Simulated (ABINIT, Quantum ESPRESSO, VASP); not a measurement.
# One structure in several programs: MnPd (P4/mmm, 2 atoms in the cell)

Self-consistent single point, at a second geometry (lattice scaled by 0.98). First geometry:

```xyz
2
Lattice="3.0011 0.0000 0.0000 0.0000 3.0011 0.0000 0.0000 0.0000 3.3435" Properties=species:S:1:pos:R:3 pbc="T T T"
Mn     0.0000     0.0000     0.0000
Pd     1.5005     1.5005     1.6717
```
Moments meant for the start (each program seeds them in its own way; μB, in the order of the atoms Mn Pd): 4.0 0.0.

Shared settings, as Quantum ESPRESSO writes them: occupations = smearing; smearing = fd; degauss = 0.0073499 Ry; nspin = 2; K_POINTS = automatic 9 9 8 0 0 0. Potentials and cutoffs stand in the table.

| code | model | ΔF from the first geometry (meV/atom) | pressure (GPa) | size of the net moment (μB/atom) | cutoff |
|---|---|---|---|---|---|
| ABINIT | LDA (PW92), PAW (JTH v2.0 LDA PAW) | -40.9 | -3.33 | 2.18 | 60 Ry |
| VASP | LDA (PZ), VASP's LDA PAW potentials (set 64) | – | – | 2.16 | 300 eV |
| Quantum ESPRESSO | LDA (PZ), GBRV 1.5 ultrasoft (LDA) pseudopotentials | -41.6 | -3.35 | 2.19 | 50 Ry |

A dash marks a value that a program does not give, or that is left out as unsure.

All runs are ferromagnetic: with one Mn atom in the cell, antiferromagnetic order cannot form. Real MnPd is an antiferromagnet, so these values do not describe its magnetic ground state.

The spread over the programs that give each value: ΔF from the first geometry within 0.7 meV/atom; pressure within 0.02 GPa; size of the net moment within 0.03 μB/atom.

The same LDA comes in different parametrisations, which differ slightly.

VASP's run is marked for a possible Pulay error in its stress at this cutoff; no cutoff test was made.

The starting cell comes from a database of computed structures (which also holds hypothetical and non-ambient phases and stackings), without a prior relaxation at this level. For this run, on top of that: lattice scaled by 0.98.

Left out of this page: unnamed code, GPAW, Elk, FLEUR and SIESTA (not drawn, or without a comparable value).
